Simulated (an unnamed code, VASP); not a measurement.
# TiRe (Re-Ti-Ti-Re stack, (111) layers) in two plane-wave programs, part 3 of 3

One calculation is typed for both programs; each brings its own data sets. How far apart do they land? The cell is taken from a series of runs on this material, whose earlier steps may have relaxed, scaled, displaced or heated it; both programs get it as it stands.

VASP 6.6.1 and the unnamed code.

So far: Set-up; VASP: zone-centre phonons, PBEsol.

**3. The unnamed code: zone-centre phonons, PBEsol**

Level of this step: the unnamed code beside VASP: Kohn-Sham DFT, plane waves, PBEsol (unnamed code).

The unnamed code runs on its PAW soft_1 files.

The same cell, functional, mesh and smearing now go to the unnamed code, which takes its cutoff from its data sets.

input.yaml

```yaml
crystal:
  lattice:
    - [2.6847843089, 2.6518e-06, 0.0]
    - [-1.342394451, 2.3250900893, 0.0]
    - [0.0, 0.0, 38.1180212893]
  atoms:
    - { symbol: Re, position: [0.0, 0.0, 0.145304083] }
    - { symbol: Ti, position: [0.3333333333, 0.6666666667, 0.2070963798] }
    - { symbol: Ti, position: [0.6666666667, 0.3333333333, 0.269292724] }
    - { symbol: Re, position: [0.0, 0.0, 0.3310850208] }
  periodic: [true, true, false]
kpoints:
  mp_grid: { grid: [8, 8, 1] }
hamiltonian:
  xc: pbesol
  pseudopotentials: { kind: paw, paw: { folder: soft_1 }, xc_functional: pbe }
scf:
  occupations: { method: methfessel_paxton, width: 0.2 }
output:
  eigenvalues: true
phonons:
  method: dfpt
  qmesh: [2, 2, 1]
  temperatures: { t_max: 1000, t_step: 50 }
  qpath:
    path:
      - [0.0, 0.0, 0.0]
      - [0.5, 0.0, 0.0]
      - [0.33333333, 0.33333333, 0.0]
      - [0.0, 0.0, 0.0]
    npoints: 10
```

On the command line:

```
dft run input.yaml --threads 4 --pin off --max-ram 12288MiB --backend cpu --events-out ev --progress --plain --runs-dir out
```

Numbers of over 12 decimals in the logs are rounded to 6 here.

Log:

```text
Warning: crystal.symmetry: narrowed to the stabiliser of the run's FFT grids — unitary ops 12 → 6. A phonons.method: dfpt run fills in the rows of the dynamical matrix that it does not solve by its symmetry operations, which is exact only for operations that map its FFT grids onto themselves: filled in by any other, the frequencies could depend on the order in which like atoms are typed, or, by more than the grids' own error, on where the crystal sits among the grids' points. Excluded: 6 operations. The run can therefore solve more perturbations, solve them on more k-points, or both, and cost more. [rest of the remark cut]
Engine: dft, aarch64-unknown-linux-gnu
Pseudopotentials: kind: paw
Pseudopotential: Re, paw, valence charge 15, recommended cutoff 420 eV (normal), soft_1/Re.paw
Pseudopotential: Ti, paw, valence charge 12, recommended cutoff 420 eV (normal), soft_1/Ti.paw
Functional definition: PBEsol
  exchange = pbesol_x
  correlation = pbesol_c
Crystal: 4 atoms, lattice volume = 237.947 Å³
Basis set: ecut = 420 eV, 4717 PW (Γ), exchange–correlation on 36×36×512 points (8 copies of the dense FFT grid, shifted against one another)
Bands: 33, of which v1, the nominal top of the filled ones, is band 27 counted from 1 (26 counted from 0)
Symmetry: 12 space group operations
k-points: 10 of 64 (irreducible under 6 space group operations, time reversal used)
Non-local potential: Re, projectors of the file, l = 0: 3, l = 1: 2, l = 2: 2, l = 3: 1
Non-local potential: Ti, projectors of the file, l = 0: 3, l = 1: 2, l = 2: 3, l = 3: 1
PAW form: soft (Blöchl's): semilocal exchange-correlation on the pseudo side does not see the compensation charge
PAW frozen core: Re, regenerated for the run's functional, and the local potential with it (the file was generated under x = pbe(κ = 0.804, μ = 0.219515), c = pbe(β = 0.066725))
PAW frozen core: Ti, regenerated for the run's functional, and the local potential with it (the file was generated under x = pbe(κ = 0.804, μ = 0.219515), c = pbe(β = 0.066725))
PAW one-centre angular grid: Re, 590 points (default); XC on 64 Gauss nodes
PAW one-centre angular grid: Ti, 590 points (default); XC on 64 Gauss nodes
Initial density: superposition of atomic densities (neutral atoms: chi_scale 0, normalization atom)
Initial wavefunctions: pseudopotential atomic-orbital guess
Functional: x = pbesol(κ = 0.804, μ = 0.123457), c = pbesol(β = 0.046)
SCF iter   1: F=—  HF=-26426.547423 eV  |F-HF|=—  |Δ(HF+E_count)|=         —  Δρ=6.34e-2  dr2=1.33e2  ethr=3.10e-3  ⟨swp⟩=15.9  Hψ=5536  notcnv=0
automatic band count: the SCF goes on with 39 bands, as 33 were too few: they end inside the smearing window of the response
preconditioner: auto → LDOS  [metal: Δε(μ)=0.061 eV  Ē_g=5.318 eV  σ=0.200 eV  W_gap=0.25  n_scr=24 (ndim 8)  ℏωp=11.3 eV  f_vac=0.696  D(μ)=5.29/eV (n_scr^D=24)  β→1.0]
SCF iter   2: F=—  HF=-26423.020298 eV  |F-HF|=—  |Δ(HF+E_count)|=    3.53e0  S|Δr|=    0.00e0  Δρ=3.38e-2  dr2=6.31e0  ethr=3.10e-3  ⟨swp⟩=4.9  Hψ=1161  notcnv=0  defer=43
SCF iter   3: F=—  HF=-26422.229531 eV  |F-HF|=—  |Δ(HF+E_count)|=   7.91e-1  S|Δr|=    0.00e0  Δρ=1.54e-2  dr2=2.38e0  ethr=3.10e-3  ⟨swp⟩=4.4  Hψ=1092  notcnv=0  defer=37
SCF iter   4: F=—  HF=-26421.968917 eV  |F-HF|=—  |Δ(HF+E_count)|=   2.61e-1  S|Δr|=    0.00e0  Δρ=2.48e-3  dr2=4.59e-2  ethr=3.10e-3  ⟨swp⟩=3.8  Hψ=800  notcnv=0  defer=39
SCF iter   5: F=—  HF=-26421.967891 eV  |F-HF|=—  |Δ(HF+E_count)|=   1.03e-3  S|Δr|=    0.00e0  Δρ=1.19e-3  dr2=7.89e-3  ethr=8.50e-5  ⟨swp⟩=4.1  Hψ=888  notcnv=0  defer=39
SCF iter   6: F=—  HF=-26421.967226 eV  |F-HF|=—  |Δ(HF+E_count)|=   6.65e-4  S|Δr|=    0.00e0  Δρ=4.49e-4  dr2=3.55e-3  ethr=1.46e-5  ⟨swp⟩=3.2  Hψ=647  notcnv=0  defer=39
SCF iter   7: F=—  HF=-26421.967221 eV  |F-HF|=—  |Δ(HF+E_count)|=   5.31e-6  S|Δr|=    0.00e0  Δρ=1.45e-4  dr2=1.68e-4  ethr=6.57e-6  ⟨swp⟩=1.7  Hψ=396  notcnv=0  defer=39
SCF iter   8: F=—  HF=-26421.967233 eV  |F-HF|=—  |Δ(HF+E_count)|=   1.27e-5  S|Δr|=    0.00e0  Δρ=3.99e-5  dr2=2.17e-6  ethr=3.12e-7  ⟨swp⟩=3.7  Hψ=799  notcnv=0  defer=39
SCF iter   9: F=—  HF=-26421.967482 eV  |F-HF|=—  |Δ(HF+E_count)|=   2.49e-4  S|Δr|=    0.00e0  Δρ=2.02e-5  dr2=7.75e-7  ethr=4.02e-9  ⟨swp⟩=4.3  Hψ=956  notcnv=0  defer=39
SCF iter  10: F=—  HF=-26421.967482 eV  |F-HF|=—  |Δ(HF+E_count)|=   9.08e-8  S|Δr|=    0.00e0  Δρ=3.71e-6  dr2=2.18e-8  ethr=1.44e-9  ⟨swp⟩=3.9  Hψ=848  notcnv=0  defer=39
SCF iter  11: F=—  HF=-26421.967483 eV  |F-HF|=—  |Δ(HF+E_count)|=   1.49e-7  S|Δr|=    0.00e0  Δρ=9.24e-7  dr2=2.36e-9  ethr=4.04e-11  ⟨swp⟩=4.4  Hψ=927  notcnv=0  defer=39
SCF iter  12: F=—  HF=-26421.967483 eV  |F-HF|=—  |Δ(HF+E_count)|=   4.71e-8  S|Δr|=    0.00e0  Δρ=2.38e-7  dr2=2.49e-10  ethr=4.38e-12  ⟨swp⟩=4.3  Hψ=886  notcnv=0  defer=39
SCF iter  13: F=—  HF=-26421.967483 eV  |F-HF|=—  |Δ(HF+E_count)|=   3.06e-9  S|Δr|=    0.00e0  Δρ=5.56e-8  dr2=2.63e-11  ethr=1.00e-12  ⟨swp⟩=3.6  Hψ=682  notcnv=0  defer=39
SCF iter  14: F=-26421.967483 eV  HF=-26421.967483 eV  |F-HF|=2.76e-10  |Δ(HF+E_count)|=  1.31e-10  S|Δr|=    0.00e0  Δρ=1.70e-8  dr2=2.04e-12  ethr=1.00e-12  ⟨swp⟩=24.3  Hψ=3365  notcnv=0
SCF 1 converged in 14 iterations: F = -26421.967483 eV  dr2 = 2.04e-12
  greatest PAW one-centre occupation: 0.999 electrons in one spin orbital (limit 2), on the Re atom at site 3 (counted from 0), in its partial waves of l = 0
phonons: the bands overlap, so this run is a metal and interpolates without the dipole-dipole term. If the crystal is really an insulator or semiconductor, its LO-TO splitting is missing
NSCF: frozen V_eff on 10 k-points
NSCF: frozen V_eff on 34 k-points
DFPT response loops at q = (0, 0, 0) (fractional): preconditioner auto → none (partly filled bands, converged f_vac=0.699); β = 0.50; Broyden in place of MSR1
NSCF: frozen V_eff on 68 k-points
DFPT response loops at q = (0, -0.5, 0) (fractional): mixed as the last ones told, above
SCF converged after 14 iterations
Stability not checked: this state was not tested for a lower state beside it, because cold or Methfessel-Paxton smearing, or corrected tetrahedra, fill the levels in a way that the test cannot read (fill_not_monotonic; see scf.lower_state_search)
Free energy (F): -26421.967483 eV
Harris-Foulkes:  -26421.967483 eV  (|F-HF|=2.76e-10)
Internal energy: -26421.985329 eV  (E = F + TS)
E sigma→0 (E₀):  -26421.971944 eV
Entropy (-TS):   0.017847 eV (4.462 meV/atom)
Fermi energy:    -5.229480 eV
--- Per-component energies (eV) ---
  E_band       = -1772.363996
  E_kinetic    = 1608.543646
  E_local      = -270314.897950  (includes V_loc(G=0)·N_el)
  E_nonlocal   = 294.023903
  E_hartree    = 134082.553055
  E_xc         = -936.886943
  E_vxc        = -867.413376  (∫ρ·V_xc dr)
  E_paw        = -19188.593498  (= ΣΔE_a)
  E_vpaw       = -657.726145  (= ΣTr[D̂ρ^β])
  E_aug_tail   = -0.000052  (compensation charges beyond the density's cutoff)
  E_ewald      = 128032.527089
  E_core_change = 0.745422  (= ΣΔE_core)
  E_smearing   = 0.017847  (= −TS)
  E_closure    = 0.000000  (closes the sum)
  Σ components = -26421.967483   (vs F -26421.967483, Δ=0.00e0)
--- Band table (eV; the first three rows and the last of 10) ---
  k-point 0: bands = [... 23 lower, -6.5313, -6.5307, -6.5307, -5.3662, -5.2724, -4.9624, -4.2141, -4.2141, ... 8 higher]
  k-point 1: bands = [... 23 lower, -6.6003, -6.1235, -6.0372, -5.9152, -5.9122, -5.0856, -4.4331, -4.3430, ... 8 higher]
  k-point 2: bands = [... 23 lower, -7.1294, -6.8388, -6.1729, -5.1863, -4.7863, -4.3594, -4.2789, -3.9944, ... 8 higher]
  k-point 9: bands = [... 23 lower, -6.8421, -6.5709, -6.4324, -6.3261, -5.5216, -5.4031, -4.0582, -3.6034, ... 8 higher]
--- Phonons (Γ-DFPT): 8 representative perturbations + reference (Σ response iterations 48) ---
  ASR residual: 2.380e-5 → 0.000e0 eV/Å²; symmetrization residual: 1.997e-5 eV/Å²
  The last average, over the group as it would stand without the narrowing to the FFT grids, took up to 6.936e-6 eV/Å² of the zone centre's force constants
  ASR residual per site (eV/Å²): 1.75e-5 1.67e-5 1.61e-5 2.38e-5
  Γ frequencies (cm⁻¹): -65.84 -65.84 -34.47 -34.47 0.00 0.00 0.00 56.77 87.67 87.67 224.71 269.58
--- Phonons (arbitrary-q DFPT): 2 irreducible q on the 2×2×1 mesh ---
  q = [0.0000, 0.0000, 0.0000] (star 1, of the zone-centre solve; hermiticity 3.02e-6, symmetrization 1.07e-6, taken by the last average 7.46e-7): -65.84 -65.84 -34.47 -34.47 -0.00 -0.00 0.00 56.77 87.67 87.67 224.71 269.58
  q = [0.0000, -0.5000, 0.0000] (star 3, 12 solved perturbations in 356 linear systems a pass and spin channel, the states on 34 of 64 k-point pairs; hermiticity 1.10e-6, symmetrization 4.75e-7, taken by the last average 3.20e-7): -56.41 -43.49 -40.30 -29.22 89.52 157.08 179.84 192.27 224.70 234.59 256.57 297.35
  sum rule: each row above includes the acoustic sum rule's correction from the zone centre's row sums; it moved no ω² by more than (0.31 cm⁻¹)²
  mesh force constants: q→R imaginary residual 1.93e-17; ASR residual 2.380e-5 → 0.000e0 eV/Å²; symmetrization residual 7.105e-15 eV/Å²
  interpolated dispersion: 31 rows × 12 modes
  density of states and harmonic sums: on the 26×26×1 q-mesh, interpolated from the force constants of a 2×2×1 supercell (no non-analytic term)
  largest difference from the sums on the solved wave vectors: F 4.14e-1 eV, S 5.83e-4 and C_V 1.69e-4 eV/K
  zero-point energy: 0.094719 eV/cell   skipped modes (ω ≤ 0): 205, of them read as no rigid motion or as one in doubt: 202 (2.784e0 modes/cell left out, lowest -65.86 cm⁻¹)   left out of the sums: 2.32e-1 of the cell's modes: C_V's classical limit lies that fraction below 3 k_B per atom; for a crystal, a wire or a layer, F and S can be off by more, and a phonons.interpolated_qmesh denser along its periods is the remedy for the sampling
```

Elapsed: 5.9 min, on 4 threads of Arm Neoverse N1, shared host; peak memory 1.3 GiB.

**4. Differences**

Known differences besides the potentials themselves: the unnamed code cuts the interaction across the vacuum, VASP repeats the sheet without a dipole correction; VASP's run holds the zone centre alone; the data sets hold 54 valence electrons in the unnamed code (on its PAW soft_1 files) and 38 in VASP; the cutoff is 420 eV in the unnamed code and 600 eV in VASP; the unnamed code makes its cores anew for this functional, VASP keeps those of its PBE data sets. Total energies have different zeros and are not compared.

The two programs side by side:

```
                                                   quantity  unnamed  VASP  difference
optical mode 1 to 2 (imaginary, printed as negative) (cm⁻¹)   -65.8  -51.7       -14.2
optical mode 3 to 4 (imaginary, printed as negative) (cm⁻¹)   -34.5  -33.4        -1.1
                                      optical mode 5 (cm⁻¹)    56.8   65.1    -12.75 %
                                 optical mode 6 to 7 (cm⁻¹)    87.7  103.9    -15.62 %
                                      optical mode 8 (cm⁻¹)   224.7  236.4     -4.93 %
                                      optical mode 9 (cm⁻¹)   269.6  285.7     -5.65 %
```

Modes are paired by rising frequency, not by their patterns, so a pair may set unlike modes beside each other; they are those without the splitting of longitudinal modes. Where the cell holds vacuum, a pressure given here is an average over it and none of the material.

**5. What came out**

```
r.m.s. difference of the optical zone-centre modes, each program's sorted by frequency (zone-centre phonons, PBEsol) : 12 cm⁻¹
difference in optical mode 6 to 7 (zone-centre phonons, PBEsol)                                                      : -15.6 %
```

**Reading.** The r.m.s. difference of the optical zone-centre modes, each program's sorted by frequency is 12 cm⁻¹ (zone-centre phonons, PBEsol). The data sets hold unlike numbers of valence electrons (54 in the unnamed code and 38 in VASP), so part of the differences may come from the potentials. Among the rows given in per cent, the largest difference of the zone-centre phonons, PBEsol pair is in optical mode 6 to 7, -15.6 %. What causes the difference of the zone-centre phonons, PBEsol pair stays open here. Such differences can come from data sets, numerical settings and the points named under the comparisons, not from the functional's error against experiment.

[Lines on the potential files, build, host, timing and source positions are cut from VASP's logs without a mark.]

[Logs are printed without paths, hosts, clocks, repeated set-up lines and the standing remarks that a program may print on its own settings, such as how far it seeks lower states.]

[Hosts, paths, dates, database ids (printed as entryN), source tags and the programs' standing remarks are cut or masked in the printed files.]

[VASP runs that did not converge can be left out without a line of their own.]
